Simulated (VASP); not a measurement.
Wanted: the native input for a VASP 6.6.1 run.

```
Task                   : single point
Functional             : PBE
Potentials or basis    : VASP PAW PBE potentials, release 64 (Hf_pv, Te, Ge_d)
Cutoff                 : 520 eV
k mesh                 : 4 × 2 × 1
Occupations            : methfessel-paxton, width 0.15 eV
Spin                   : no spin polarisation
Dipole correction      : no
Further INCAR settings : ALGO = Fast; EDIFF = 1e-07; NBANDS = 39
```

The structure of HfGeTe lies in POSCAR:

```
HfGeTe
1.0
   -3.8878440000      0.0000000000      0.0000000000
    0.0042330000      9.3825770000      0.0000000000
    0.0000000000      0.0000000000    -13.9888750000
Hf Te Ge
2 2 2
Direct
    0.4613973576      0.7984758345      0.9807384082
    0.9628583996      0.2615761107      0.9691516294
    0.4975140862      0.4651913861      0.8704748595
    0.0609047833      0.7463492173      0.8219666699
    0.0054042858      0.1301724462      0.7849609779
    0.5515869335      0.0942475612      0.8993511630
```

The cell was built by a generator and needn't be a form met in nature.

The input as run:

INCAR

```
SYSTEM = HfGeTe
PREC     = Accurate       ! precision mode
ENCUT    = 520            ! plane-wave cutoff, eV
EDIFF    = 1E-7           ! SCF threshold, eV
ISMEAR   = 1              ! smearing method
SIGMA    = 0.15           ! smearing width, eV
LREAL    = .False.        ! projectors in reciprocal space
LASPH    = .True.         ! aspherical terms in the spheres
NELM     = 100            ! most SCF steps
ALGO     = Fast           ! electronic algorithm
ISIF     = 2              ! what is computed and relaxed
LWAVE    = .False.        ! write WAVECAR
LCHARG   = .True.         ! write CHGCAR
GGA      = PE             ! functional
LELF     = .True.         ! ELF
LVHAR    = .True.       
NBANDS   = 39             ! bands
```

KPOINTS

```
Automatic mesh
0
Gamma
  4 2 1
  0 0 0
```

Potentials or basis: VASP PAW PBE potentials, release 64 (Hf_pv, Te, Ge_d).

Run with:

```console
$ cat potpaw_PBE.64/Hf_pv/POTCAR potpaw_PBE.64/Te/POTCAR potpaw_PBE.64/Ge_d/POTCAR > POTCAR
$ mpirun -np 1 vasp_std > vasp.out
```

Results of the run:

```
Largest force          : 3.590 eV/Å
Band gap on the k mesh : none (metal or under the smearing width)
```

Caveat: the k mesh is coarse (spacing up to 0.40 Å⁻¹), so the values aren't converged.

Run time: 12 min on 1 thread of AMD EPYC 7R13 Processor (Zen 3), on a shared host, peak memory 0.56 GiB.
